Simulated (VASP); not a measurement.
These are PBE GGA, VASP's PBE PAW potentials (set 64) (plane waves; VASP) values and carry that method's errors.

A VASP calculation is set up with these files.

INCAR:
```
# general
SYSTEM  = Cu16S
PREC    = Normal
ENCUT   = 400
LREAL   = F
LASPH   = T

# electronic loop
EDIFF   = 1E-5
NELM    = 100
NELMIN  = 4
ALGO    = Normal
LMAXMIX = 4

# smearing
ISMEAR  = 1
SIGMA   = 0.1

# functional
GGA     = PE

# ions
IBRION  = 2
NSW     = 50
ISIF    = 2
EDIFFG  = -0.03

# output
LWAVE   = T
LCHARG  = F

# other
LDIPOL  = T
IDIPOL  = 3
DIPOL   = 0.5 0.5 0.5
```

### KPOINTS
```
Automatic mesh
0
Gamma
5 5 1
0 0 0
```

### POSCAR
```
Cu16S
1.0
  5.1357214723   0.0000000000   0.0000000000
  0.0000000000   5.1357214723   0.0000000000
  0.0000000000   0.0000000000  19.5306480613
Cu S
16 1
direct
  0.2500000000   0.2500000000   0.3605460000
  0.7500000000   0.2500000000   0.3605460000
  0.2500000000   0.7500000000   0.3605460000
  0.7500000000   0.7500000000   0.3605460000
  0.0000000000   0.0000000000   0.4535150000
  0.5000000000   0.0000000000   0.4535150000
  0.0000000000   0.5000000000   0.4535150000
  0.5000000000   0.5000000000   0.4535150000
  0.2500000000   0.2500000000   0.5464850000
  0.7500000000   0.2500000000   0.5464850000
  0.2500000000   0.7500000000   0.5464850000
  0.7500000000   0.7500000000   0.5464850000
  0.0000000000   0.0000000000   0.6394540000
  0.5000000000   0.0000000000   0.6394540000
  0.0000000000   0.5000000000   0.6394540000
  0.5000000000   0.5000000000   0.6394540000
  0.2500000000   0.0000000000   0.7310070000
```

POTCAR, in this order: Cu S (PBE.64 set). Program: vasp_std.

**Question.** Predict the energy per atom (σ→0), band gap (on the k-mesh).

**Answer.** 
| Property | Result |
|---|---|
| energy per atom (σ→0) | -340.2 kJ/mol of atoms |
| band gap (on the k-mesh) | none (metal, semimetal or under 0.01 eV) |

File OSZICAR:
```
...
DAV:   1    -0.599318899292E+02    0.63413E-03   -0.42950E-01  2045   0.210E+00    0.103E-01
DAV:   2    -0.599327225384E+02   -0.83261E-03   -0.86931E-03  3120   0.868E-01    0.815E-02
DAV:   3    -0.599328165033E+02   -0.93965E-04   -0.33107E-03  2337   0.135E+00    0.779E-02
DAV:   4    -0.599326657112E+02    0.15079E-03   -0.94418E-04  2310   0.715E-01    0.321E-02
DAV:   5    -0.599326713228E+02   -0.56116E-05   -0.19168E-04  2568   0.235E-01    0.272E-02
DAV:   6    -0.599326693893E+02    0.19334E-05   -0.10423E-04  2222   0.201E-01    0.131E-02
DAV:   7    -0.599326688050E+02    0.58431E-06   -0.30602E-05  1248   0.970E-02
  12 F= -.59932669E+02 E0= -.59934600E+02  d E =-.145605E-03
```

The cell is a thin slab with vacuum, built from Cu (fcc): (100) face, S adsorbed on a bridge site. Symmetry holds the S atom there during the relaxation; the stable site for S on this face is the fourfold hollow, so the energy isn't that of the ground-state structure.
